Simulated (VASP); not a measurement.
Consider the following.

```
Sb
1.0
    3.81296    -2.14307    -0.04056
    3.81296     2.14307    -0.04056
    2.64594     0.00000     3.48311
Sb
2
Cartesian
  2.44338   0.00000   0.80924
  7.82848   0.00000   2.59275
```

Computed with PBE GGA, VASP's PBE PAW potentials (set 64) (plane waves; VASP 6.6.1). Numerical set-up: 500 eV cut-off, 8×8×8 Γ-centred mesh, Gaussian smearing of 0.050 eV, potentials Sb.

Problem. The starting cell is already compressed, with a computed pressure of 4.8 GPa. The ions, cell shape and volume at an external pressure of 5.0 GPa are relaxed. Which structure does the run end with?

Solution. 
```
Sb
1.0
    3.80507    -2.14140    -0.04216
    3.80507     2.14140    -0.04216
    2.63895     0.00000     3.47878
Sb
2
Direct
  0.23802   0.23802   0.23802
  0.76198   0.76198   0.76198
```
Space group R-3m (166), at a tolerance of 0.03 Å.

Problem. How do energy and volume change from the first to the last step?

Solution. The energy (σ→0) changes by +3.3 meV/atom and the volume by -0.4 %, in 4 ionic steps.

The compound is Sb in the a7 structure. This run relaxes it under an external pressure of 5 GPa. Symmetry was kept, so distortions that lower it aren't found.
